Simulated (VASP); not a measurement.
A convergence study with VASP on Ta (bcc): one setting is varied, all else stays as given below, so the limit is that of these other settings.

```yaml
crystal:
  lattice:
    - [-1.65000, 1.65000, 1.65000]
    - [1.65000, -1.65000, 1.65000]
    - [1.65000, 1.65000, -1.65000]
  atoms:
    - { symbol: Ta, position: [0.00000, 0.00000, 0.00000] }
```

These are PBEsol GGA, VASP's PBE PAW potentials (set 64) (plane waves; VASP) values and carry that method's errors. The tightest run used: 550 eV cut-off, 25×25×25 Γ-centred mesh, tetrahedra with Blöchl corrections, potentials Ta_pv.

```json
[
 {"setting": "3×3×3 mesh", "E (eV/atom)": "-12.9246", "pressure (GPa)": "-5.67", "irreducible k-points": "4"},
 {"setting": "4×4×4 mesh", "E (eV/atom)": "-12.6367", "pressure (GPa)": "-4.39", "irreducible k-points": "8"},
 {"setting": "5×5×5 mesh", "E (eV/atom)": "-12.5498", "pressure (GPa)": "-3.75", "irreducible k-points": "10"},
 {"setting": "6×6×6 mesh", "E (eV/atom)": "-12.5879", "pressure (GPa)": "-2.91", "irreducible k-points": "16"},
 {"setting": "7×7×7 mesh", "E (eV/atom)": "-12.5869", "pressure (GPa)": "-3.69", "irreducible k-points": "20"},
 {"setting": "8×8×8 mesh", "E (eV/atom)": "-12.5675", "pressure (GPa)": "-3.88", "irreducible k-points": "29"},
 {"setting": "9×9×9 mesh", "E (eV/atom)": "-12.5504", "pressure (GPa)": "-3.11", "irreducible k-points": "35"},
 {"setting": "10×10×10 mesh", "E (eV/atom)": "-12.5517", "pressure (GPa)": "-2.89", "irreducible k-points": "47"}
]
```

Q: These are the cheaper rows. Estimate the results at 25×25×25 mesh, and how far the last row shown lies from them.

A: 
```tsv
quantity	tightest run	last row shown is off by
E (eV/atom)	-12.5483	-0.0034
pressure (GPa)	-3.23	0.33
```

The compound is Ta in the bcc structure. The cell was not relaxed at this level.
